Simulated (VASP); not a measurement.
Method: PW91 GGA, VASP's PBE PAW potentials (set 64) (plane waves; VASP).

Input for VASP

### KPOINTS
```
Automatic mesh
0
Gamma
6 6 6
0 0 0
```

### POSCAR
```
Li2S
1.0
  0.0000000000   2.8600000000   2.8600000000
  2.8600000000   0.0000000000   2.8600000000
  2.8600000000   2.8600000000   0.0000000000
Li S
2 1
direct
  0.2500000000   0.2500000000   0.2500000000
  0.7500000000   0.7500000000   0.7500000000
  0.0000000000   0.0000000000   0.0000000000
```

INCAR:
```
SYSTEM = Li2S
PREC = Accurate
ENCUT = 520
EDIFF = 1E-6
NELM = 100
ALGO = Normal
LREAL = .FALSE.
LASPH = .TRUE.
ISMEAR = 0
SIGMA = 0.05
GGA = 91
LWAVE = .FALSE.
LCHARG = .FALSE.
IBRION = 2
ISIF = 3
NSW = 60
EDIFFG = -0.02
```

POTCAR, in this order: Li_sv S (PBE.64 set). Program: vasp_std.

Output of the run:

### OSZICAR
```
       N       E                     dE             d eps       ncg     rms          rms(c)
DAV:   1     0.442182807330E+02    0.44218E+02   -0.55897E+03   320   0.116E+03
DAV:   2    -0.587657909502E+01   -0.50095E+02   -0.48454E+02   404   0.204E+02
DAV:   3    -0.121121969418E+02   -0.62356E+01   -0.62177E+01   568   0.603E+01
DAV:   4    -0.123912226606E+02   -0.27903E+00   -0.27881E+00   470   0.141E+01
DAV:   5    -0.123997517699E+02   -0.85291E-02   -0.85274E-02   496   0.226E+00    0.371E+00
DAV:   6    -0.120716276063E+02    0.32812E+00   -0.74799E-01   346   0.387E+00    0.286E+00
DAV:   7    -0.120531025204E+02    0.18525E-01   -0.19877E-01   470   0.222E+00    0.184E+00
DAV:   8    -0.120625329287E+02   -0.94304E-02   -0.32689E-02   422   0.126E+00    0.608E-01
DAV:   9    -0.120616494931E+02    0.88344E-03   -0.26897E-03   428   0.276E-01    0.214E-01
DAV:  10    -0.120621164277E+02   -0.46693E-03   -0.10313E-03   358   0.201E-01    0.998E-02
DAV:  11    -0.120621136819E+02    0.27458E-05   -0.65937E-05   496   0.624E-02    0.271E-02
DAV:  12    -0.120621174375E+02   -0.37556E-05   -0.58027E-06   350   0.180E-02    0.242E-03
DAV:  13    -0.120621171623E+02    0.27518E-06   -0.10243E-06   338   0.581E-03
   1 F= -.12062117E+02 E0= -.12062117E+02  d E =-.120621E+02
       N       E                     dE             d eps       ncg     rms          rms(c)
DAV:   1    -0.120629186673E+02   -0.80123E-03   -0.10946E-02   330   0.782E-01    0.187E-01
DAV:   2    -0.120624403563E+02    0.47831E-03   -0.18763E-03   384   0.325E-01    0.811E-02
DAV:   3    -0.120623642656E+02    0.76091E-04   -0.25849E-04   368   0.103E-01    0.459E-02
DAV:   4    -0.120623597744E+02    0.44912E-05   -0.14440E-05   546   0.286E-02    0.210E-02
DAV:   5    -0.120623601402E+02   -0.36578E-06   -0.40228E-06   484   0.157E-02
   2 F= -.12062360E+02 E0= -.12062360E+02  d E =-.242978E-03
```

### OUTCAR
```
------------------------ aborting loop because EDIFF is reached ----------------------------------------
  FORCE on cell =-STRESS in cart. coord.  units (eV):
  Direction    XX          YY          ZZ          XY          YZ          ZX
  --------------------------------------------------------------------------------------
  Total       -0.0331192     -0.0331192     -0.0331192     -0.0000000      0.0000000      0.0000000
  in kB       -1.1387211     -1.1387211     -1.1387211     -0.0000000      0.0000000      0.0000000
  external PRESSURE =      -1.1387211 kB  Pullay stress =       0.0000000 kB
  volume of cell :       46.60
      direct lattice vectors                 reciprocal lattice vectors
     0.000000000  2.856150551  2.856150551    -0.175060800  0.175060800  0.175060800
     2.856150551  0.000000000  2.856150551     0.175060800 -0.175060800  0.175060800
     2.856150551  2.856150551  0.000000000     0.175060800  0.175060800 -0.175060800
 POSITION                                       TOTAL-FORCE (eV/Angst)
 -----------------------------------------------------------------------------------
      1.42808      1.42808      1.42808        -0.000000     -0.000000     -0.000000
      4.28423      4.28423      4.28423         0.000000      0.000000      0.000000
      0.00000      2.85615      2.85615         0.000000      0.000000      0.000000
 -----------------------------------------------------------------------------------
    total drift:                                0.000000      0.000000      0.000000
  FREE ENERGIE OF THE ION-ELECTRON SYSTEM (eV)
  ---------------------------------------------------
  free  energy   TOTEN  =       -12.0623601402 eV

  energy  without entropy=      -12.0623601402  energy(sigma->0) =      -12.06236014

 reached required accuracy - stopping structural energy minimisation
```
(Selected blocks of OUTCAR.)

**CONTCAR**
```
Li2S
   1.00000000000000
     0.0000000000000000    2.8561505505420182    2.8561505505420182
     2.8561505505420182    0.0000000000000000    2.8561505505420182
     2.8561505505420182    2.8561505505420182    0.0000000000000000
  Li              S
     2     1
Direct
     0.2500000000000000    0.2500000000000000    0.2500000000000000
     0.7500000000000000    0.7500000000000000    0.7500000000000000
     1.0000000000000000    0.0000000000000000    0.0000000000000000
```

The compound is Li2S in the antifluorite structure. This run relaxes it. Symmetry was kept, so distortions that lower it aren't found. The start is the result of an earlier pass.
